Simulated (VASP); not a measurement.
These are PBEsol GGA, VASP's PBE PAW potentials (set 64) (plane waves; VASP) values and carry that method's errors.

Input for VASP

KPOINTS:
```
k-points along high-symmetry lines
22
Line-mode
Reciprocal
  0.000000   0.000000   0.000000 ! GAMMA
  0.000000  -0.500000   0.000000 ! X

  0.000000   0.000000   0.000000 ! GAMMA
 -0.500000   0.000000   0.000000 ! Z

 -0.500000   0.000000   0.000000 ! Z
 -0.500000  -0.500000   0.000000 ! U

  0.000000  -0.500000   0.000000 ! X
 -0.500000  -0.500000   0.000000 ! U
```

INCAR:
```
ALGO=Normal
EDIFF=1E-7
ENCUT=400
GGA=PS
ICHARG=11
ISMEAR=0
LASPH=T
LCHARG=F
LMAXMIX=4
LORBIT=11
LREAL=F
LWAVE=F
NELM=100
PREC=Accurate
SIGMA=0.05
SYSTEM=Sb
```

POSCAR:
```
Sb
20.9888190
  0.2182534791   0.0000000000   0.0000000000
  0.0000000000   0.2096345355   0.0000000000
  0.0000000000   0.0000000000   1.0000000181
Sb
4
Cart
  0.1176773556   0.0000000000   0.5664684269
  0.2097028631   0.1048172678   0.5664684269
  0.1005761235   0.0000000000   0.4335315912
  0.0085506161   0.1048172678   0.4335315912
```

POTCAR, in this order: Sb (PBE.64 set). Program: vasp_std. Read from the step before: CHGCAR.

What VASP printed:

### OSZICAR
```
       N       E                     dE             d eps       ncg     rms          rms(c)
DAV:   1     0.106595752776E+03    0.10660E+03   -0.48939E+03  2464   0.775E+02
DAV:   2    -0.615104707633E+01   -0.11275E+03   -0.10870E+03  3766   0.140E+02
DAV:   3    -0.170415452448E+02   -0.10890E+02   -0.10786E+02  3052   0.517E+01
DAV:   4    -0.173327429317E+02   -0.29120E+00   -0.29060E+00  3278   0.103E+01
DAV:   5    -0.173430950386E+02   -0.10352E-01   -0.10351E-01  3756   0.214E+00
DAV:   6    -0.173432533879E+02   -0.15835E-03   -0.15834E-03  3626   0.223E-01
DAV:   7    -0.173432584237E+02   -0.50359E-05   -0.50358E-05  3786   0.350E-02
DAV:   8    -0.173432586284E+02   -0.20471E-06   -0.20465E-06  3582   0.513E-03
DAV:   9    -0.173432586401E+02   -0.11663E-07   -0.11647E-07  2804   0.101E-03
   1 F= -.17343259E+02 E0= -.17343259E+02  d E =-.262412E-06
```

### OUTCAR
```
 val. band max:       -0.9069777706   @ k =  -0.3810   0.0000   0.0000

 cond. band min:      -0.6154187409   @ k =   0.0000   0.0000   0.0000



 k-point     1 :       0.0000    0.0000    0.0000
  band No.  band energies     occupation
      1     -13.1090      2.00000
      2     -11.1335      2.00000
      3      -8.5336      2.00000
      4      -6.0168      2.00000
      5      -4.9939      2.00000
      6      -4.1973      2.00000
      7      -4.1889      2.00000
      8      -2.6820      2.00000
      9      -2.5876      2.00000
     10      -0.9715      2.00000
     11      -0.6154      0.00002
     12       0.8898      0.00000
     13       1.5005      0.00000
     14       2.1602      0.00000

 k-point     2 :       0.0000   -0.0238    0.0000
  band No.  band energies     occupation
      1     -13.1049      2.00000
      2     -11.1293      2.00000
      3      -8.5458      2.00000
      4      -6.0337      2.00000
      5      -4.9900      2.00000
      6      -4.1927      2.00000
      7      -4.1847      2.00000
      8      -2.6735      2.00000
      9      -2.5833      2.00000
     10      -0.9787      2.00000
     11      -0.6113      0.00001
     12       0.9080      0.00000
     13       1.4995      0.00000
     14       2.1327      0.00000

 k-point     3 :       0.0000   -0.0476    0.0000
  band No.  band energies     occupation
      1     -13.0928      2.00000
      2     -11.1168      2.00000
      3      -8.5822      2.00000
      4      -6.0837      2.00000
      5      -4.9784      2.00000
      6      -4.1789      2.00000
      7      -4.1721      2.00000
      8      -2.6486      2.00000
      9      -2.5704      2.00000
     10      -1.0003      2.00000
     11      -0.5988      0.00000
     12       0.9622      0.00000
     13       1.4942      0.00000
     14       2.0528      0.00000

 k-point     4 :       0.0000   -0.0714    0.0000
  band No.  band energies     occupation
      1     -13.0726      2.00000
...
```

The density is held fixed in this step, so its total energy and stress have no physical meaning. The cell holds a wide vacuum, so values per volume refer to the whole cell. Unless said otherwise, spin-orbit coupling is left out, though it shifts the bands of the heavy elements here.

The cell is a single free-standing Sb sheet of the black-phosphorus type with vacuum, built from a generated structure. Its symmetry (Pmna) keeps each half-layer flat. A buckling of the half-layers, which would lower the symmetry and change the bands, isn't included here.
